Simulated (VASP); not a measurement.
Data:

```yaml
crystal:
  lattice:
    - [0.00000, 3.19198, 3.19198]
    - [3.19198, 0.00000, 3.19198]
    - [3.19198, 3.19198, 0.00000]
  atoms:
    - { symbol: K, position: [0.02350, 0.97650, 0.02350] }
    - { symbol: Cl, position: [0.50000, 0.50000, 0.50000] }
```

Method: PBE GGA, VASP's PBE PAW potentials (set 64) (plane waves; VASP). Run with 480 eV cut-off, 8×8×8 Γ-centred mesh, Gaussian smearing of 0.050 eV, potentials K_sv Cl.

### Question
Give the force on each atom (eV/Å).

### Answer

```tsv
atom	Fx	Fy	Fz
K1	0.000	-0.177	0.000
Cl2	0.000	0.177	0.000
```

### Question
Give the stress tensor in GPa (positive for a compressed cell).

### Answer

```
-0.05   0.00   0.00
 0.00   0.45   0.00
 0.00   0.00  -0.05
```
The pressure is its mean diagonal, 0.12 GPa.

The compound is KCl in the rock salt structure. This cell was strained or had an atom moved on purpose.
